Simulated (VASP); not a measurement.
# AgAu (Pmm2) in VASP: single point with PBE

Aim: the single point of AgAu with PBE.

All numbers are computed with VASP 6.6.1; they aren't measurements. Logs are shortened: lines on timing, memory, paths and dates and some standing lists are left out, and cuts for length are marked.

### Step 1. The cell of the first run

The typed cell holds 16 atoms: a = 5.920 Å, b = 5.923 Å, c = 8.175 Å, α = 90.00°, β = 90.00°, γ = 90.00°.

### Step 2. Single point, PBE

Input file INCAR:

```
SYSTEM = AgAu
  PREC = Accurate
  ENCUT = 500
  EDIFF = 1E-6
  ISMEAR = 0
  SIGMA = 0.1
  LREAL = .False.
  LASPH = .True.
  NELM = 120
  ALGO = Normal
  ISIF = 2
  LWAVE = .False.
  LCHARG = .False.
  GGA = PE
  NBANDS = 102
  ISYM = 0
  GGA_COMPAT = .False.
```

Input file KPOINTS:

```
Automatic mesh
0
Gamma
  3 3 2
  0 0 0
```

Input file POSCAR:

```
AgAu
1.0
    5.9203646621      0.0000068660     -0.0000470226
    0.0000068673      5.9225065482     -0.0000335159
   -0.0000013758     -0.0000006248      8.1750521977
Ag Au
8 8
Direct
    0.9983361706      0.0003763429      0.4991978927
    0.2482347402      0.2502722588      0.2486505431
    0.4981349738      0.0003767717      0.4991975325
    0.9983335226      0.5001655180      0.4991999123
    0.4981332123      0.5001652568      0.4991991539
    0.7482337313      0.2502767988      0.7481862591
    0.2482422816      0.7502703632      0.7481723916
    0.7482415207      0.7502786803      0.7487432716
    0.9982435965      0.0002825855      0.9979327579
    0.4982357693      0.0002807225      0.9979347833
    0.9982474214      0.5002641663      0.9979317828
    0.4982407205      0.5002633984      0.9979316054
    0.7482351969      0.2502744755      0.2508566395
    0.2482326978      0.7502691983      0.2508556030
    0.2482344074      0.2502685550      0.7459173067
    0.7482336052      0.7502733205      0.2517718123
```

Potentials or basis: VASP PAW PBE potentials, release 64 (Ag, Au).

On the command line:

```sh
> cat potpaw_PBE.64/Ag/POTCAR potpaw_PBE.64/Au/POTCAR > POTCAR
> mpirun -np 1 vasp_std > vasp.out
```

OUTCAR:

```text
SYSTEM = AgAu
   PREC = Accurate
   ENCUT = 500
   EDIFF = 1E-6
   ISMEAR = 0
   LREAL = .False.
   LASPH = .True.
   NELM = 120
   ISIF = 2
   GGA = PE
   ISYM = 0

 ion  position               nearest neighbor table
   1  0.998  0.000  0.499-  15 2.91  16 2.91  13 2.92  14 2.92   7 2.92   6 2.92   8 2.92   2 2.93
                             3 2.96   4 2.96   3 2.96   4 2.96
   2  0.248  0.250  0.249-   5 2.93   3 2.93   4 2.93   1 2.93   9 2.93  11 2.93  10 2.93  12 2.93
                            13 2.96  13 2.96  14 2.96  14 2.96
   3  0.498  0.000  0.499-  15 2.91  16 2.91  13 2.92  14 2.92   7 2.92   6 2.92   8 2.92   2 2.93
                             1 2.96   5 2.96   1 2.96   5 2.96
   4  0.998  0.500  0.499-  15 2.91  16 2.91  13 2.92  14 2.92   7 2.92   6 2.92   8 2.92   2 2.93
                             5 2.96   1 2.96   5 2.96   1 2.96
   5  0.498  0.500  0.499-  15 2.91  16 2.91  13 2.92  14 2.92   7 2.92   6 2.92   8 2.92   2 2.93
                             4 2.96   3 2.96   4 2.96   3 2.96
   6  0.748  0.250  0.748-   5 2.92   4 2.92   3 2.92   1 2.92  12 2.92  11 2.92   9 2.92  10 2.92
                            15 2.96  15 2.96   8 2.96   8 2.96
   7  0.248  0.750  0.748-   5 2.92   3 2.92   4 2.92   1 2.92  12 2.92  10 2.92  11 2.92   9 2.92
                             8 2.96   8 2.96  15 2.96  15 2.96
   8  0.748  0.750  0.749-   9 2.92  10 2.92  11 2.92  12 2.92   1 2.92   4 2.92   3 2.92   5 2.92
                             7 2.96   7 2.96   6 2.96   6 2.96
   9  0.998  0.000  0.998-   8 2.92   6 2.92   7 2.92   2 2.93  15 2.94  14 2.94  13 2.94  16 2.95
                            10 2.96  10 2.96  11 2.96  11 2.96
  10  0.498  0.000  0.998-   8 2.92   6 2.92   7 2.92   2 2.93  15 2.94  13 2.94  14 2.94  16 2.95
                             9 2.96   9 2.96  12 2.96  12 2.96
  11  0.998  0.500  0.998-   8 2.92   6 2.92   7 2.92   2 2.93  15 2.94  14 2.94  13 2.94  16 2.95
                            12 2.96  12 2.96   9 2.96   9 2.96
  12  0.498  0.500  0.998-   8 2.92   6 2.92   7 2.92   2 2.93  15 2.94  13 2.94  14 2.94  16 2.95
                            11 2.96  11 2.96  10 2.96  10 2.96
  13  0.748  0.250  0.251-   4 2.92   5 2.92   1 2.92   3 2.92  12 2.94  10 2.94   9 2.94  11 2.94
                             2 2.96   2 2.96  16 2.96  16 2.96
  14  0.248  0.750  0.251-   1 2.92   3 2.92   5 2.92   4 2.92  11 2.94   9 2.94  10 2.94  12 2.94
                            16 2.96  16 2.96   2 2.96   2 2.96
  15  0.248  0.250  0.746-   1 2.91   4 2.91   3 2.91   5 2.91  11 2.94   9 2.94  10 2.94  12 2.94
                             6 2.96   6 2.96   7 2.96   7 2.96
  16  0.748  0.750  0.252-   1 2.91   3 2.91   4 2.91   5 2.91  10 2.95  12 2.95   9 2.95  11 2.95
                            14 2.96  14 2.96  13 2.96  13 2.96

IMPORTANT INFORMATION: All symmetrisations will be switched off!
NOSYMM: (Re-)initialisation of all symmetry stuff for point group C_1.

----------------------------------------------------------------------------------------

                                     Primitive cell

  volume of cell :     286.6451

  direct lattice vectors                    reciprocal lattice vectors
     5.920364662  0.000006866 -0.000047023     0.168908514 -0.000000196  0.000000028
     0.000006867  5.922506548 -0.000033516    -0.000000196  0.168847428  0.000000013
    -0.000001376 -0.000000625  8.175052198     0.000000972  0.000000692  0.122323378

  length of vectors
     5.920364662  5.922506548  8.175052198     0.168908514  0.168847428  0.122323378

  position of ions in fractional coordinates (direct lattice)
     0.998336171  0.000376343  0.499197893
     0.248234740  0.250272259  0.248650543
     0.498134974  0.000376772  0.499197532
     0.998333523  0.500165518  0.499199912
     0.498133212  0.500165257  0.499199154
     0.748233731  0.250276799  0.748186259
[... 8 lines left out ...]
     0.248234407  0.250268555  0.745917307
     0.748233605  0.750273320  0.251771812

  ion indices of the primitive-cell ions
   primitive index   ion index
                 1           1
                 2           2
                 3           3
                 4           4
                 5           5
                 6           6
[... 8 lines left out ...]
                15          15
                16          16

----------------------------------------------------------------------------------------

 KPOINTS: Automatic mesh

Automatic generation of k-mesh.
 Grid dimensions read from file:
 generate k-points for:    3    3    2

 Generating k-lattice:

  Cartesian coordinates                     Fractional coordinates (reciprocal lattice)
     0.056302838 -0.000000065  0.000000009     0.333333333  0.000000000 -0.000000000
    -0.000000065  0.056282476  0.000000004     0.000000000  0.333333333  0.000000000
     0.000000486  0.000000346  0.061161689    -0.000000000  0.000000000  0.500000000

  Length of vectors
     0.056302838  0.056282476  0.061161689

  Shift w.r.t. Gamma in fractional coordinates (k-lattice)
     0.000000000  0.000000000  0.000000000

 Subroutine IBZKPT returns following result:
 ===========================================

 Found     10 irreducible k-points:

 Following reciprocal coordinates:
            Coordinates               Weight
  0.000000  0.000000  0.000000      1.000000
  0.333333  0.000000 -0.000000      2.000000
 -0.000000  0.333333 -0.000000      2.000000
  0.333333  0.333333  0.000000      2.000000
  0.333333 -0.333333  0.000000      2.000000
  0.000000 -0.000000  0.500000      1.000000
  0.333333 -0.000000  0.500000      2.000000
  0.000000  0.333333  0.500000      2.000000
  0.333333  0.333333  0.500000      2.000000
  0.333333 -0.333333  0.500000      2.000000
   k-points           NKPTS =     10   k-points in BZ     NKDIM =     10   number of bands    NBANDS=    102
   number of dos      NEDOS =    301   number of ions     NIONS =     16
   total plane-waves  NPLWV = 138240
   dimension x,y,z NGX =    48 NGY =   48 NGZ =   60
   dimension x,y,z NGXF=    96 NGYF=   96 NGZF=  120
   ions per type =               8   8
   NGX,Y,Z   is equivalent  to a cutoff of  13.48, 13.47, 12.20 a.u.
   NGXF,Y,Z  is equivalent  to a cutoff of  26.96, 26.95, 24.40 a.u.
 SYSTEM =  AgAu
   PREC   = accura    normal or accurate (medium, high low for compatibility)
   ISTART =      0    job   : 0-new  1-cont  2-samecut
   ICHARG =      2    charge: 1-file 2-atom 10-const
   ISPIN  =      1    spin polarized calculation?
   LNONCOLLINEAR =      F non collinear calculations
   LSORBIT =      F    spin-orbit coupling
   LASPH  =      T    aspherical Exc in radial PAW
   ENCUT  =  500.0 eV  36.75 Ry    6.06 a.u.  10.79 10.80 14.91*2*pi/ulx,y,z
   NELM   =    120;   NELMIN=  2; NELMDL= -5     # of ELM steps
   EDIFF  = 0.1E-05   stopping-criterion for ELM
   LREAL  =      F    real-space projection
   EDIFFG = 0.1E-04   stopping-criterion for IOM
   NSW    =      0    number of steps for IOM
   IBRION =     -1    ionic relax: 0-MD 1-quasi-New 2-CG
   NFREE  =      0    steps in history (QN), initial steepest desc. (CG)
   ISIF   =      2    stress and relaxation
   ISYM   =      0    0-nonsym 1-usesym 2-fastsym
   POTIM  = 0.5000    time-step for ionic-motion
   TEBEG  =    0.0;   TEEND  =   0.0 temperature during run
   PSTRESS=    0.0 pullay stress
   NELECT =     176.0000    total number of electrons
   NUPDOWN=      -1.0000    fix difference up-down
   EMIN   =  10.00;   EMAX   =-10.00  energy-range for DOS
   EFERMI =   0.00;   METHOD = LEGACY
   ISMEAR =     0;   SIGMA  =   0.10  broadening in eV -4-tet -1-fermi 0-gaus
   EFERMI_NEDOS =   21; number of points for ismear=-14 and -15
   IALGO  =     38    algorithm
   IMIX   =      4    mixing-type and parameters
     AMIX     =   0.40;   BMIX     =  1.00
     AMIX_MAG =   1.60;   BMIX_MAG =  1.00
  volume/ion in A,a.u.               =      17.92       120.90
  Fermi-wavevector in a.u.,A,eV,Ry     =   1.391439  2.629439 26.342278  1.936103
  Thomas-Fermi vector in A             =   2.515278
   LORBIT       =      0    0 simple, 1 ext, 2 COOP (PROOUT), +10 PAW based schemes
   GGA     = PE    functional components
   LHFCALC =     F    Hartree Fock is set to
   AEXX    =    0.0000 exact exchange contribution
   IVDW    =     0    specifies the selected vdW correction
   LEPSILON=     F    determine dielectric tensor
   LRPA    =     F    only Hartree local field effects (RPA)
 non-spin polarized calculation
 Gauss-broadening in eV      SIGMA  =   0.10
  energy-cutoff  :      500.00
  volume of cell :      286.65
 maximum number of plane-waves:      7321
 NGX is ok and might be reduce to    48
   NGX = 21   NGY = 21   NGZ = 29

 number of electron     176.0000009 magnetization

 Free energy of the ion-electron system (eV)
  ---------------------------------------------------
  ext. energy  EPLUGINS =         0.00000000
  ---------------------------------------------------
  free energy    TOTEN  =       -47.76533568 eV

  energy without entropy =      -47.74750236  energy(sigma->0) =      -47.75641902

 E-fermi :   8.0503     XC(G=0): -12.1687

 val. band max:        7.9491859478   @ k =   0.0000  -0.0000   0.5000
 cond. band min:       8.0791568294   @ k =   0.0000   0.3333   0.5000
 fundamental gap:      0.1299708816
 Fermi energy:         8.0503302672

 k-point     1 :       0.0000    0.0000    0.0000
  band No.  band energies     occupation
      1      -0.3777      2.00000
      2       1.6349      2.00000
      3       1.6695      2.00000
      4       1.6704      2.00000
      5       1.6934      2.00000
      6       1.7034      2.00000
[... 92 lines left out ...]
     99      12.7664      0.00000
    100      13.1148      0.00000

 k-point     2 :       0.3333    0.0000   -0.0000
  band No.  band energies     occupation
      1       0.1783      2.00000
      2       1.4111      2.00000
      3       1.8655      2.00000
      4       1.9439      2.00000
      5       2.0126      2.00000
      6       2.0807      2.00000
[... 813 lines left out ...]
     99      12.5841      0.00000
    100      12.6732      0.00000

 k-point    10 :       0.3333   -0.3333    0.5000
  band No.  band energies     occupation
      1       0.9460      2.00000
      2       1.6306      2.00000
      3       1.8160      2.00000
      4       2.0040      2.00000
      5       2.2429      2.00000
      6       2.3062      2.00000
[... 92 lines left out ...]
     99      12.5841      0.00000
    100      12.6732      0.00000
 [bands above 100 left out]

------------------------ aborting loop because EDIFF is reached ----------------------------------------

  FORCE on cell =-STRESS in cart. coord.  units (eV):
  Direction    XX          YY          ZZ          XY          YZ          ZX
  --------------------------------------------------------------------------------------
  -------------------------------------------------------------------------------------
  Total       -0.6037197     -0.6439144     -0.0974595     -0.0001378      0.0006739      0.0006276
  in kB       -3.3744374     -3.5991019     -0.5447411     -0.0007704      0.0037665      0.0035080
  external PRESSURE =      -2.5060935 kB  Pullay stress =       0.0000000 kB

 VOLUME and BASIS-vectors are now :
 -----------------------------------------------------------------------------
  energy-cutoff  :      500.00
  volume of cell :      286.65
      direct lattice vectors                 reciprocal lattice vectors
     5.920364662  0.000006866 -0.000047023     0.168908514 -0.000000196  0.000000028
     0.000006867  5.922506548 -0.000033516    -0.000000196  0.168847428  0.000000013
    -0.000001376 -0.000000625  8.175052198     0.000000972  0.000000692  0.122323378

 POSITION                                       TOTAL-FORCE (eV/Angst)
 -----------------------------------------------------------------------------------
      5.91051      0.00224      4.08092         0.000875      0.000802      0.000973
      1.46964      1.48224      2.03271         0.000077     -0.000018     -0.018761
      2.94914      0.00223      4.08094        -0.000812      0.000784      0.000980
      5.91050      2.96224      4.08092         0.000917     -0.000756      0.000937
      2.94913      2.96224      4.08094        -0.000791     -0.000745      0.000957
      4.42982      1.48227      6.11642         0.000091     -0.000086      0.005431
[... 8 lines left out ...]
      1.46964      1.48222      6.09789         0.000018      0.000048     -0.015809
      4.42982      4.44350      2.05819         0.000021     -0.000023      0.004409
 -----------------------------------------------------------------------------------
    total drift:                                0.000234     -0.000078      0.000137

  FREE ENERGIE OF THE ION-ELECTRON SYSTEM (eV)
  ---------------------------------------------------
  free  energy   TOTEN  =       -47.7653356831 eV

  energy  without entropy=      -47.7475023630  energy(sigma->0) =      -47.75641902
```

It took 8.1 min on 1 thread of Oxide Virtual Turin-like, shared host; peak memory 0.42 GiB.

What came out:

```
Free energy            : -47.7653 eV
Pressure               : -0.3 GPa
Largest force          : 0.019 eV/Å
Band gap on the k mesh : zero (bands 88 and 89 overlap by 0.68 eV)
```

Forces in eV/Å, atoms in the order of the input:
```
Ag   0.001  0.001  0.001
Ag   0.000  0.000 -0.019
Ag  -0.001  0.001  0.001
Ag   0.001 -0.001  0.001
Ag  -0.001 -0.001  0.001
Ag   0.000  0.000  0.005
Ag   0.000  0.000  0.006
Ag   0.000  0.000  0.008
Au   0.000  0.000  0.003
Au   0.000  0.000  0.003
Au   0.000  0.000  0.003
Au   0.000  0.000  0.003
Au   0.000  0.000 -0.003
Au   0.000  0.000 -0.003
Au   0.000  0.000 -0.016
Au   0.000  0.000  0.004
```

Levels at points of the mesh, in eV from the Fermi level:
| k point | band 84 | band 85 | band 86 | band 87 | band 88 | band 89 | band 90 | band 91 | band 92 | band 93 |
| --- | --- | --- | --- | --- | --- | --- | --- | --- | --- | --- |
| (0.00, 0.00, 0.00) | -0.48 | -0.45 | -0.40 | -0.40 | -0.31 | -0.31 | -0.29 | -0.29 | 1.44 | 1.44 |
| (0.00, 0.00, 0.50) | -1.06 | -0.52 | -0.51 | -0.51 | -0.49 | -0.25 | -0.25 | -0.25 | -0.10 | 2.93 |

Caveat: the k points lie up to 0.38 Å⁻¹ apart, too coarse for converged energies and pressures of a metal; spin-orbit coupling is left out, which moves the levels of the heavy elements.

The gap in the log of VASP goes by the Fermi energy; the results here count the filled bands.